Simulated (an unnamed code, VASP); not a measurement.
# NiSe2: VASP beside the unnamed code

One calculation is typed for both programs; each brings its own data sets. How far apart do they land? Of the first pair: The structure shown is the start of the unnamed-code relaxation below; VASP solves that cell, so the two are compared at the walk's first step.

Main program and level: unnamed code; plane waves, with VASP 6.6.1 beside it; LDA.

**1. Set-up**

The cell holds 3 atoms: 1 Ni and 2 Se. Its edges and angles: a = 3.450 Å, b = 3.450 Å, c = 30.460 Å, α = 90.0°, β = 90.0°, γ = 120.0°. It derives from NiSe2. Vacuum lies along c. The height across the vacuum is the one that the program set for its solve, not the one typed.

**2. The unnamed code: relaxation, LDA**

The unnamed code runs on its PAW soft_1 files.

The two programs are compared at the cell with which this relaxation starts, whose forces are those of its first step.

File input.yaml:

```yaml
crystal:
  lattice:
    - [3.45, 0.0, 0.0]
    - [-1.725, 2.98779, 0.0]
    - [0.0, 0.0, 20.0]
  atoms:
    - { symbol: Ni, position: [0.333333, 0.666667, 0.5] }
    - { symbol: Se, position: [0.666667, 0.333333, 0.58325] }
    - { symbol: Se, position: [0.666667, 0.333333, 0.41675] }
  periodic: [true, true, false]
kpoints:
  mp_grid: { grid: [6, 6, 1] }
hamiltonian:
  xc: lda
  pseudopotentials: { kind: paw, paw: { folder: soft_1 }, xc_functional: pbe }
scf:
  occupations: { method: gaussian, width: 0.1 }
output:
  forces: true
  stress: true
  eigenvalues: true
relax:
  adjacent_minimum: "off"
  f_tol: 0.05
  max_steps: 80
  cell: { stress_2d_tol: 0.02 }
```

Run with:

```console
$ dft run input.yaml --threads 4 --pin off --max-ram 16384MiB --backend cpu --events-out ev --progress --plain --runs-dir out
```

Numbers of over 12 decimals in the logs are rounded to 6 here.

The program printed:

```text
Warning: crystal.periodic: the lattice vector that does not repeat stood 0.000° off the slab's normal, 20.000 Å along it as the deck builds it. The run solves the slab on a vector along the normal, 30.460 Å long, with every atom where it was (on the deck's vector they left 16.67 Å outside them, and the widest stretch free of ions among them is 1.67 Å). A fractional position that the run reports is one of the run's ce [...]
Warning: the atoms were moved onto the symmetric positions of the space group found under crystal.symmetry.tolerance 1.0e-5 (fractional; no operation is sought that the atoms, as they stand in a round, miss by more than twice it, and no atom is moved by as much as it), and the run uses the moved positions. Before a round's move an operation carried an atom to 4.60e-6 Å from where it should land, the largest such dist [...]
[...]
Crystal: 3 atoms, lattice volume = 292.498 Å³
Basis set: ecut = 420 eV, 5777 PW (Γ)
iter 1 solved again at ethr=2.75e-6 eV; its pass at ethr=3.10e-3 eV (dr2=1.38e-3 eV) is discarded
SCF iter   1: F=—  HF=-16540.080187 eV  |F-HF|=—  |Δ(HF+E_count)|=         —  Δρ=9.32e-4  dr2=1.43e-3  ethr=2.75e-6  ⟨swp⟩=3.0  Hψ=1355  notcnv=0
preconditioner: auto → LDOS  [metal: Δε(μ)=0.088 eV  Ē_g=8.936 eV  σ=0.100 eV  W_gap=0.47  n_scr=18 (ndim 8)  ℏωp=10.2 eV  f_vac=0.787  D(μ)=3.16/eV (n_scr^D=12)  β→1.0]
SCF iter   2: F=—  HF=-16540.079921 eV  |F-HF|=—  |Δ(HF+E_count)|=   2.66e-4  Δρ=3.70e-4  dr2=6.05e-4  ethr=2.75e-6  ⟨swp⟩=3.0  Hψ=446  notcnv=0
SCF iter   3: F=—  HF=-16540.079844 eV  |F-HF|=—  |Δ(HF+E_count)|=   7.76e-5  Δρ=3.78e-4  dr2=2.58e-4  ethr=1.21e-6  ⟨swp⟩=2.9  Hψ=415  notcnv=0
SCF iter   4: F=—  HF=-16540.079821 eV  |F-HF|=—  |Δ(HF+E_count)|=   2.24e-5  Δρ=1.20e-4  dr2=2.97e-5  ethr=5.15e-7  ⟨swp⟩=2.1  Hψ=286  notcnv=0
SCF iter   5: F=—  HF=-16540.079844 eV  |F-HF|=—  |Δ(HF+E_count)|=   2.30e-5  Δρ=6.46e-5  dr2=8.02e-6  ethr=5.95e-8  ⟨swp⟩=2.6  Hψ=301  notcnv=0
iter 6 did not close the SCF: its close was put off until two iterations running show no level that it waits for move by more than its bar (scf_convergence_deferred on its scf_iter line)
SCF iter   6: F=-16540.079858 eV  HF=-16540.079854 eV  |F-HF|=3.84e-6  |Δ(HF+E_count)|=   9.81e-6  Δρ=9.51e-6  dr2=1.57e-7  ethr=5.11e-10  ⟨swp⟩=11.6  Hψ=1368  notcnv=0
iter 7 did not close the SCF: its close was put off until two iterations running show no level that it waits for move by more than its bar (scf_convergence_deferred on its scf_iter line)
SCF iter   7: F=-16540.079858 eV  HF=-16540.079858 eV  |F-HF|=2.53e-8  |Δ(HF+E_count)|=   3.88e-6  Δρ=2.11e-6  dr2=4.33e-8  ethr=3.13e-10  ⟨swp⟩=6.6  Hψ=996  notcnv=0
[...]
SCF 6 converged in 9 iterations: F = -16540.079858 eV  dr2 = 2.77e-10
relax step   6: F+E_penalty+E_count = -16540.07985783 eV  Δ(F+E_penalty+E_count) = -1.655e-3 eV  max|allowed force component| = 1.067e-3 eV/Å  Δτ_max = 0.0113 Å  P = +0.013 N/m  Ω = 292.498 Å³  energy of the carried Pulay correction = +6.934e-4 eV  fix = [c, alpha, beta]  reactions: c +0.000 N/m  (9 SCF iters, dr2 threshold 2.56e-7 eV, accepted)
Initial wavefunctions: pseudopotential atomic-orbital guess (no wavefunctions were taken with the density)
[...]
SCF iter   1: F=—  HF=-16540.079038 eV  |F-HF|=—  |Δ(HF+E_count)|=         —  Δρ=3.64e-5  dr2=7.90e-7  ethr=1.21e-6  ⟨swp⟩=5.0  Hψ=1919  notcnv=0
eigensolver tolerance schedule: the retry pair's looser diagonalisation over-reported the residual by 764.64 of it (diagonalisation noise at 0.43 of the residual, at the tolerance the schedule requests for it); recorded, not acted on — ethr = c·dr2/N_el stays at c = 1.0e-1
preconditioner: auto → LDOS  [metal: Δε(μ)=0.083 eV  Ē_g=8.938 eV  σ=0.100 eV  W_gap=0.44  n_scr=18 (ndim 8)  ℏωp=10.2 eV  f_vac=0.787  D(μ)=3.24/eV (n_scr^D=12)  β→1.0]
SCF iter   2: F=—  HF=-16540.079017 eV  |F-HF|=—  |Δ(HF+E_count)|=   2.03e-5  Δρ=5.37e-5  dr2=4.74e-6  ethr=1.58e-9  ⟨swp⟩=4.0  Hψ=595  notcnv=0
SCF iter   3: F=—  HF=-16540.079015 eV  |F-HF|=—  |Δ(HF+E_count)|=   2.03e-6  Δρ=5.64e-6  dr2=1.92e-7  ethr=1.58e-9  ⟨swp⟩=3.0  Hψ=455  notcnv=0
SCF iter   4: F=—  HF=-16540.079016 eV  |F-HF|=—  |Δ(HF+E_count)|=   9.22e-7  Δρ=1.31e-5  dr2=3.02e-7  ethr=3.84e-10  ⟨swp⟩=3.0  Hψ=457  notcnv=0
SCF iter   5: F=—  HF=-16540.079016 eV  |F-HF|=—  |Δ(HF+E_count)|=   2.19e-8  Δρ=2.24e-6  dr2=1.61e-8  ethr=3.84e-10  ⟨swp⟩=2.4  Hψ=291  notcnv=0
SCF iter   6: F=—  HF=-16540.079016 eV  |F-HF|=—  |Δ(HF+E_count)|=   2.60e-7  Δρ=6.60e-7  dr2=7.46e-10  ethr=3.23e-11  ⟨swp⟩=2.9  Hψ=318  notcnv=0
SCF iter   7: F=—  HF=-16540.079016 eV  |F-HF|=—  |Δ(HF+E_count)|=   3.13e-8  Δρ=2.06e-7  dr2=1.75e-10  ethr=1.49e-12  ⟨swp⟩=4.0  Hψ=532  notcnv=0
SCF iter   8: F=—  HF=-16540.079016 eV  |F-HF|=—  |Δ(HF+E_count)|=  2.55e-11  Δρ=1.42e-7  dr2=4.19e-11  ethr=1.00e-12  ⟨swp⟩=2.0  Hψ=268  notcnv=0
SCF iter   9: F=—  HF=-16540.079016 eV  |F-HF|=—  |Δ(HF+E_count)|=  1.09e-11  Δρ=4.88e-8  dr2=5.71e-12  ethr=1.00e-12  ⟨swp⟩=1.1  Hψ=217  notcnv=0
SCF iter  10: F=-16540.079016 eV  HF=-16540.079016 eV  |F-HF|=8.73e-11  |Δ(HF+E_count)|=  2.55e-11  Δρ=2.43e-8  dr2=1.11e-12  ethr=1.00e-12  ⟨swp⟩=11.6  Hψ=1263  notcnv=0
SCF 7 converged in 10 iterations: F = -16540.079016 eV  dr2 = 1.11e-12
relax step   7: F+E_penalty+E_count = -16540.07901644 eV  Δ(F+E_penalty+E_count) = +8.414e-4 eV  max|allowed force component| = 1.513e-3 eV/Å  Δτ_max = 0.0000 Å  P = +0.016 N/m  Ω = 292.498 Å³  fix = [c, alpha, beta]  reactions: c +0.000 N/m  stress off target by 1.59e-2 N/m on what of the cell is left free  SCF on the basis re-selected at this cell (its energy is not comparable with the rows above)  (10 SCF iters)
basis re-selected at this cell: Δ(F+E_penalty+E_count) = +8.414e-4 eV, ΔP = +0.003 N/m vs the last step (what re-selecting the basis moved, of the pressure what is left beyond the Pulay correction that the steps carried, after the strain that the cell walked since its last selection, with what the two solves' SCF thresholds leave and, on support functions, any second-order correction that the steps lacked; it is no m [...]
SCF converged after 10 iterations
Free energy (F): -16540.079016 eV
Harris-Foulkes:  -16540.079016 eV  (|F-HF|=8.73e-11)
Internal energy: -16540.062799 eV  (E = F + TS)
E sigma→0 (E₀):  -16540.070908 eV
Entropy (-TS):   -0.016217 eV (-5.406 meV/atom)
Fermi energy:    -4.877246 eV
--- Per-component energies (eV) ---
  E_band       = -1921.314493
  E_kinetic    = 564.413385
  E_local      = -155991.129280  (includes V_loc(G=0)·N_el)
  E_nonlocal   = -810.792580
  E_hartree    = 77816.516902
  E_xc         = -281.867567
  E_vxc        = -326.852917  (∫ρ·V_xc dr)
  E_paw        = -5683.160935  (= ΣΔE_a)
  E_vpaw       = -989.987153  (= ΣTr[D̂ρ^β])
  E_aug_tail   = 0.000078  (compensation charges beyond the density's cutoff)
  E_ewald      = 67841.088356
  E_core_change = 4.868841  (= ΣΔE_core)
  E_smearing   = -0.016217  (= −TS)
  E_closure    = -0.000000  (closes the sum)
  Σ components = -16540.079016   (vs F -16540.079016, Δ=0.00e0)
--- Forces (eV/Å), atoms counted from 1 ---
  atom   1  Ni     0.00000000     0.00000000     0.00000000
  atom   2  Se     0.00000000    -0.00000000     0.00151288
  atom   3  Se     0.00000000    -0.00000000    -0.00151288
  max |Σ_I F_I| component: 4.16e-17 eV/Å
--- 2D stress c σ (N/m, compression-positive) ---
        0.015863       0.000000       0.000000
        0.000000       0.015863       0.000000
        0.000000       0.000000       0.000000
  P = ½ c Tr σ = 0.0159 N/m
--- Band table (eV; the first three rows and the last of 7) ---
  k-point 0: bands = ["-107.9155", "-69.0722", "-68.5967", "-68.5967", "-53.5619", "-53.5515", "-53.5515", "-53.5463", "-53.5463", "-53.5408", "-53.5382", "-53.5382", "-53.5376", "-53.5376", "-20.7808", "-18.7952", "-11.1742", "-8.5431", "-8.5431", "-8.0708", "-8.0708", "-6.9293", "-6.3477", "-3.8102", "-3.8102", "-3.5252", "-3.5252", "-0.9441 (-0.9444°)", "-0.3686", "0.0874"]
  k-point 1: bands = ["-107.9154", "-69.0720", "-68.5981", "-68.5971", "-53.5615", "-53.5518", "-53.5515", "-53.5464", "-53.5463", "-53.5404", "-53.5383", "-53.5375", "-53.5374", "-53.5368", "-20.4589", "-18.5277", "-10.8582", "-9.2052", "-8.4410", "-8.3946", "-8.2692", "-7.0775", "-6.0356", "-5.2045", "-4.8352", "-4.4992", "-3.5734", "-0.3838 (-0.3842°)", "0.1228", "0.8991"]
  k-point 2: bands = ["-107.9153", "-69.0718", "-68.6009", "-68.5978", "-53.5606", "-53.5526", "-53.5515", "-53.5466", "-53.5463", "-53.5399", "-53.5383", "-53.5370", "-53.5357", "-53.5351", "-19.6792", "-17.8887", "-10.9985", "-10.0184", "-9.4783", "-8.6363", "-8.0047", "-7.4147", "-6.9669", "-6.1860", "-5.6468", "-4.3546", "-3.6560", "-0.2663", "0.7105", "1.3853"]
  k-point 6: bands = ["-107.9152", "-69.0716", "-68.6009", "-68.6005", "-53.5598", "-53.5527", "-53.5519", "-53.5469", "-53.5463", "-53.5387", "-53.5365", "-53.5364", "-53.5356", "-53.5356", "-18.9450", "-17.2887", "-10.9015", "-10.3442", "-10.1787", "-9.3987", "-8.8717", "-7.6366", "-7.1842", "-7.1448", "-5.8597", "-5.2321", "-3.4209", "-0.0678", "0.3956", "3.3591"]
  ° read free of the cell's end (the report's vacuum.weakly_bound_levels)
--- Relaxed structure (6 steps of the walk, 6 accepted, 1 SCFs on fresh bases) ---
  F+E_penalty+E_count = -16540.07901644 eV   max|allowed force component| = 1.513e-3 eV/Å   (the final SCF, on the basis selected at the relaxed cell)
  cell:  # Å, volume = 292.4985 Å³
    - [3.329903, 0, 0.0]
    - [-1.664951, 2.883780, 0.0]
    - [0.0, 0.0, 30.46]
  atoms:
    - { symbol: Ni, position: [0.333333, 0.666667, 0.328299] }
    - { symbol: Se, position: [0.666667, 0.333333, 0.372803] }
    - { symbol: Se, position: [0.666667, 0.333333, 0.283796] }
```

Wall time 16 s (4 threads of Arm Neoverse V1, shared host); peak memory 0.57 GiB.

**3. VASP: single point, LDA, start cell, pair 1**

The same cell, functional (in two slightly different forms), mesh and smearing now go to VASP, with its own data sets.

Lines of VASP's logs that name or quote its potential files are left out.

File INCAR:

```
SYSTEM = NiSe2
PREC = Accurate
ENCUT = 520
EDIFF = 1E-06
NELM = 120
ISMEAR = 0
SIGMA = 0.1
LREAL = .FALSE.
ALGO = Normal
GGA = CA
NBANDS = 17
LASPH = .TRUE.
LORBIT = 11
LWAVE = .FALSE.
LCHARG = .FALSE.
ISIF = 2
LDIPOL = .TRUE.
IDIPOL = 3
DIPOL = 0.5 0.5 0.328
LVHAR = .TRUE.
GGA_COMPAT = .FALSE.
NELMDL = -8
KPAR = 2
```

File POSCAR:

```
NiSe2
1.0
    3.4500010000      0.0000000000      0.0000000000
   -1.7250010000      2.9877890000      0.0000000000
    0.0000000000      0.0000000000     30.4600000000
Ni Se
1 2
Direct
    0.3333333742      0.6666665551      0.3282994091
    0.6666669157      0.3333334449      0.3829612607
    0.6666669157      0.3333334449      0.2736375575
```

File KPOINTS:

```
Automatic mesh
0
Gamma
6 6 1
0 0 0
```

PAW data sets: Ni and Se (LDA family, release 64).

Run with:

```console
$ mpirun -np 2 vasp_std
```

The program printed:

```text
[banner, memory and clock lines left out]
running    2 mpi-ranks, on    1 nodes
 distrk:  each k-point on    1 cores,    2 groups
 distr:  one band on    1 cores,    1 groups

 POSCAR found type information on POSCAR NiSe
 POSCAR found :  2 types and       3 ions
 LDA part: xc-table for (Slater(with rela. corr.)+CA(PZ))
 , standard interpolation
 POSCAR, INCAR and KPOINTS ok, starting setup
 FFT: planning ... GRIDC
 FFT: planning ... GRID_SOFT
 FFT: planning ... GRID
 WAVECAR not read
 entering main loop
       N       E                     dE             d eps       ncg     rms          rms(c)
DAV:   1     0.145332564546E+03    0.14533E+03   -0.70948E+03   238   0.925E+02
DAV:   2     0.260880672541E+01   -0.14272E+03   -0.13785E+03   346   0.210E+02
DAV:   3    -0.153022312575E+02   -0.17911E+02   -0.17453E+02   287   0.731E+01
DAV:   4    -0.158108944185E+02   -0.50866E+00   -0.50476E+00   337   0.153E+01
DAV:   5    -0.158201834367E+02   -0.92890E-02   -0.92830E-02   315   0.180E+00
DAV:   6    -0.158204781510E+02   -0.29471E-03   -0.29471E-03   361   0.306E-01
DAV:   7    -0.158204790646E+02   -0.91357E-06   -0.91370E-06   340   0.179E-02
DAV:   8    -0.158204790801E+02   -0.15502E-07   -0.15416E-07   281   0.250E-03    0.153E+01
DAV:   9    -0.269985212758E+02   -0.11178E+02   -0.49985E+01   270   0.164E+02    0.338E+01
DAV:  10    -0.179235284908E+02    0.90750E+01   -0.98436E+00   268   0.579E+01    0.167E+01
DAV:  11    -0.139477098297E+02    0.39758E+01   -0.94848E+00   320   0.730E+01    0.449E+00
DAV:  12    -0.139378171648E+02    0.98927E-02   -0.17694E+00   277   0.180E+01    0.152E+00
DAV:  13    -0.139233099147E+02    0.14507E-01   -0.68823E-02   321   0.270E+00    0.911E-01
DAV:  14    -0.139164565249E+02    0.68534E-02   -0.62253E-03   374   0.937E-01    0.529E-01
[...]
DAV:  20    -0.139141346670E+02   -0.97878E-04   -0.19722E-05   267   0.408E-02    0.100E-02
DAV:  21    -0.139141953613E+02   -0.60694E-04   -0.42162E-06   264   0.263E-02    0.410E-03
DAV:  22    -0.139142177293E+02   -0.22368E-04   -0.14658E-06   239   0.109E-02    0.438E-03
DAV:  23    -0.139142285622E+02   -0.10833E-04   -0.80312E-07   215   0.160E-02    0.139E-03
DAV:  24    -0.139142382730E+02   -0.97108E-05   -0.34056E-07   230   0.496E-03    0.552E-04
DAV:  25    -0.139142407502E+02   -0.24772E-05   -0.63411E-08   256   0.189E-03    0.327E-04
DAV:  26    -0.139142420552E+02   -0.13050E-05   -0.18326E-08   216   0.126E-03    0.291E-04
DAV:  27    -0.139142428973E+02   -0.84211E-06   -0.16258E-08   247   0.118E-03
   1 F= -.13914243E+02 E0= -.13898033E+02  d E =-.324188E-01
```

OUTCAR, selected parts (step 3):

```text
ion  position               nearest neighbor table
   1  0.333  0.667  0.328-   3 2.60   2 2.60   3 2.60   2 2.60   3 2.60   2 2.60
   2  0.667  0.333  0.383-   1 2.60   1 2.60   1 2.60
   3  0.667  0.333  0.274-   1 2.60   1 2.60   1 2.60

  LATTYP: Found a hexagonal cell.
 ALAT       =     3.4500010000
 C/A-ratio  =     8.8289829481

 Subroutine GETGRP returns: Found 12 space group operations
 (whereof  6 operations were pure point group operations)

The static configuration has the point symmetry C_3v.
 The point group associated with its full space group is D_3h.

 Found      7 irreducible k-points:

   k-points           NKPTS =      7   k-points in BZ     NKDIM =      7   number of bands    NBANDS=     17

   dimension x,y,z NGX =    28 NGY =   28 NGZ =  240
   dimension x,y,z NGXF=    56 NGYF=   56 NGZF=  480

   ENCUT  =  520.0 eV  38.22 Ry    6.18 a.u.   6.41  6.41 56.64*2*pi/ulx,y,z

   NELECT =      22.0000    total number of electrons

 k-points in reciprocal lattice and weights: Automatic mesh
   0.00000000  0.00000000  0.00000000       0.028
   0.16666667 -0.00000000  0.00000000       0.167
   0.33333333  0.00000000  0.00000000       0.167
   0.50000000  0.00000000  0.00000000       0.083
   0.16666667  0.16666667  0.00000000       0.167
   0.33333333  0.16666667  0.00000000       0.333
   0.33333333  0.33333333  0.00000000       0.056

 dipolmoment           0.000000      0.000000      0.000005 electrons x Angstroem

 average (electrostatic) potential at core
       1 -94.6038       2 -68.2545       3 -68.2545

 E-fermi :  -3.5546

 k-point     1 :       0.0000    0.0000    0.0000
  band No.  band energies     occupation
    ...
      5      -5.5503      2.00000
      6      -5.4618      2.00000
      7      -5.4618      2.00000
      8      -5.3039      2.00000
      9      -5.1162      2.00000
     10      -2.3659      0.00000
     11      -2.3659      0.00000
     12      -2.2606      0.00000
     13      -2.2606      0.00000
     14       0.3025      0.00000
    ...

 k-point     2 :       0.1667   -0.0000    0.0000
  band No.  band energies     occupation
    ...
      7      -5.3566      2.00000
      8      -5.1435      2.00000
      9      -4.8863      2.00000
     10      -3.5617      1.07996
     11      -3.5175      0.59938
     12      -2.8302      0.00000
     13      -2.3858      0.00000
     14       1.1025      0.00000
     15       1.9168      0.00000
     16       2.3222      0.00000
    ...

 k-point     3 :       0.3333    0.0000    0.0000
  band No.  band energies     occupation
    ...
      7      -5.4427      2.00000
      8      -5.1894      2.00000
      9      -5.0832      2.00000
     10      -4.2343      2.00000
     11      -3.6457      1.80225
     12      -3.4188      0.05469
     13      -2.5841      0.00000
     14       1.0587      0.00000
     15       2.0567      0.00000
     16       3.0198      0.00000
    ...

  Total       -5.9254618     -5.9254637     -8.0057387      0.0000010      0.0000000      0.0000000
  in kB      -30.2366547    -30.2366647    -40.8519650      0.0000051      0.0000000      0.0000000
  external PRESSURE =     -33.7750948 kB  Pullay stress =       0.0000000 kB

  energy-cutoff  :      520.00
  volume of cell :      313.98
      direct lattice vectors                 reciprocal lattice vectors
     3.450001000  0.000000000  0.000000000     0.289854988  0.167347877  0.000000000
    -1.725001000  2.987789000  0.000000000     0.000000000  0.334695656  0.000000000
     0.000000000  0.000000000 30.460000000     0.000000000  0.000000000  0.032829941

 POSITION                                       TOTAL-FORCE (eV/Angst)
 -----------------------------------------------------------------------------------
      0.00000      1.99186     10.00000        -0.000000      0.000000     -0.000000
      1.72500      0.99593     11.66500         0.000000     -0.000000     -2.403266
      1.72500      0.99593      8.33500        -0.000000     -0.000000      2.403266
 -----------------------------------------------------------------------------------
    total drift:                               -0.000494     -0.000214      0.000132

  FREE ENERGIE OF THE ION-ELECTRON SYSTEM (eV)
  ---------------------------------------------------
  free  energy   TOTEN  =       -13.9142428973 eV

  energy  without entropy=      -13.8818240711  energy(sigma->0) =      -13.89803348

 vacuum level on the upper side and lower side of the slab         1.893         1.893

 total charge
# of ion       s       p       d       tot
------------------------------------------
    1        0.358   0.345   8.294   8.997
    2        1.503   2.119   0.029   3.650
    3        1.503   2.119   0.029   3.650
--------------------------------------------------
tot          3.363   4.583   8.353  16.298

[... 3 further parts left out ...]
```

This run has no spin polarisation, so a moment on Ni, if there is one, isn't seen.

**4. Differences**

Known differences besides the potentials themselves: the two LDA forms differ slightly; the unnamed code cuts the interaction across the vacuum, VASP repeats the sheet with a dipole correction (LDIPOL); the data sets hold 50 valence electrons in the unnamed code (on its PAW soft_1 files) and 22 in VASP; VASP's log shows a relativistic correction to its local exchange, the unnamed code's none; the unnamed code takes its cutoff from its data sets, VASP runs at 520 eV. Total energies have different zeros and are not compared.

Forces (eV/Å; atoms numbered as in POSCAR):

| atom | unnamed code x, y, z | VASP x, y, z |
| --- | --- | --- |
| Ni1 | 0.000, 0.000, 0.000 | 0.000, 0.000, 0.000 |
| Se2 | 0.000, 0.000, -2.431 | 0.000, 0.000, -2.403 |
| Se3 | 0.000, 0.000, 2.431 | 0.000, 0.000, 2.403 |

The forces differ by 13 meV/Å r.m.s., which is 1.1 % of the r.m.s. force of 1.133 eV/Å (both taken over all components). Where the cell holds vacuum, a pressure given here is an average over it and none of the material.

**5. The unnamed code: relaxation, LDA**

This run makes the geometry at which the two programs are then compared.

The structure compared here is the end of the unnamed-code relaxation.

This is the run of step 2 again, met here at its other cell.

(Continued in part 2 of 2.)

[Lines on the potential files, build, host, timing and source positions are cut from VASP's logs without a mark.]

[Logs are printed without paths, hosts, clocks, repeated set-up lines and the standing remarks that a program may print on its own settings, such as how far it seeks lower states.]

[Hosts, paths, dates, database ids (printed as entryN), source tags and the programs' standing remarks are cut or masked in the printed files.]

[VASP runs that did not converge can be left out without a line of their own.]
